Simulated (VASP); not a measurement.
The input files of a VASP run:

**KPOINTS**
```
Automatic mesh
0
Gamma
5 5 3
0 0 0
```

File POSCAR:
```
ZrSe2
1
    1.9227000000    -3.3302140000     0.0000000000
    1.9227000000     3.3302140000     0.0000000000
    0.0000000000     0.0000000000     6.2628000000
Zr Se
1 2
Direct
  0.0000000000   0.0000000000   0.0000000000
  0.3333330000   0.6666670000   0.2550000000
  0.6666670000   0.3333330000   0.7450000000
```

### INCAR
```
SYSTEM = ZrSe2
PREC = Accurate
ENCUT = 400
EDIFF = 1E-6
NELM = 100
ALGO = Normal
LREAL = .FALSE.
LASPH = .TRUE.
ISMEAR = 0
SIGMA = 0.05
LMAXMIX = 4
LWAVE = .FALSE.
LCHARG = .FALSE.
ISIF = 2
METAGGA = R2SCAN
LEPSILON = .TRUE.
```

POTCAR, in this order: Zr_sv Se (PBE.64 set). Program: vasp_std.

The run wrote:

### standard output
```
 POSCAR found type information on POSCAR ZrSe
 POSCAR found :  2 types and       3 ions
 Reading from existing POTCAR
 Reading from existing POTCAR

 -----------------------------------------------------------------------------
|                                                                             |
|               ----> ADVICE to this user running VASP <----                  |
|                                                                             |
|     You enforced a specific xc type in the INCAR file but a different       |
|     type was found in the POTCAR file.                                      |
|     I HOPE YOU KNOW WHAT YOU ARE DOING!                                     |
|                                                                             |
 -----------------------------------------------------------------------------

 LDA part: xc-table for (None), standard interpolation
 POSCAR, INCAR and KPOINTS ok, starting setup
 WAVECAR not read
 entering main loop
       N       E                     dE             d eps       ncg     rms          rms(c)
DAV:   1     0.113334171025E+03    0.11333E+03   -0.10415E+04   384   0.113E+03
DAV:   2    -0.566348071726E+02   -0.16997E+03   -0.16750E+03   520   0.288E+02
DAV:   3    -0.654232306782E+02   -0.87884E+01   -0.87712E+01   696   0.604E+01
DAV:   4    -0.655913341654E+02   -0.16810E+00   -0.16805E+00   512   0.762E+00
DAV:   5    -0.655963414030E+02   -0.50072E-02   -0.50069E-02   632   0.958E-01    0.138E+01
DAV:   6    -0.559742673307E+02    0.96221E+01   -0.86708E+00   568   0.208E+01    0.492E+00
DAV:   7    -0.560075093701E+02   -0.33242E-01   -0.85630E-01   424   0.602E+00    0.191E+00
DAV:   8    -0.560388399209E+02   -0.31331E-01   -0.11014E-01   576   0.201E+00    0.669E-01
DAV:   9    -0.560443313928E+02   -0.54915E-02   -0.20218E-02   512   0.939E-01    0.297E-01
DAV:  10    -0.560456626687E+02   -0.13313E-02   -0.20205E-03   520   0.365E-01    0.109E-01
DAV:  11    -0.560457704434E+02   -0.10777E-03   -0.37216E-04   496   0.136E-01    0.325E-02
DAV:  12    -0.560457804965E+02   -0.10053E-04   -0.78227E-05   448   0.616E-02    0.157E-02
DAV:  13    -0.560457795351E+02    0.96134E-06   -0.65734E-06   552   0.142E-02
   1 F= -.56045780E+02 E0= -.56045780E+02  d E =-.168944E-13

 -----------------------------------------------------------------------------
|                                                                             |
|     EEEEEEE  RRRRRR   RRRRRR   OOOOOOO  RRRRRR      ###     ###     ###     |
|     E        R     R  R     R  O     O  R     R     ###     ###     ###     |
|     E        R     R  R     R  O     O  R     R     ###     ###     ###     |
|     EEEEE    RRRRRR   RRRRRR   O     O  RRRRRR       #       #       #      |
|     E        R   R    R   R    O     O  R   R                               |
|     E        R    R   R    R   O     O  R    R      ###     ###     ###     |
|     EEEEEEE  R     R  R     R  OOOOOOO  R     R     ###     ###     ###     |
|                                                                             |
|     You have switched on METAGGA and linear-response routines. This         |
|     combination is currently not supported. If you have selected            |
|     LEPSILON=.TRUE., you can try using LCALCEPS=.TRUE. instead. In all      |
|     other cases, VASP will stop. SOOO sorry...                              |
|                                                                             |
|       ---->  I REFUSE TO CONTINUE WITH THIS SICK JOB ... BYE!!! <----       |
|                                                                             |
 -----------------------------------------------------------------------------
```

### Question
From input and log, find the fault in this run and mend it.

### Answer
The cause: LEPSILON was set with a meta-GGA. VASP stops with an error: You have switched on METAGGA and linear-response routines. This combination is currently not supported. If you have selected LEPSILON=.TRUE., you can try using LCALCEPS=.TRUE. instead. In all other cases, VASP will stop. SOOO sorry... ----> I REFUSE TO CONTINUE WITH THIS SICK JOB ... BYE!!! <---- To mend it, use a GGA with LEPSILON, or finite fields (LCALCEPS) with the meta-GGA. The plain static run on this cell (PBE GGA, plane waves, VASP's PBE PAW potentials (set 64)) converges, and its OSZICAR ends with
```
   1 F= -.19523275E+02 E0= -.19523275E+02  d E =-.147241E-09
```

The compound is ZrSe2 in the 1T layered structure. The cell was not relaxed at this level.
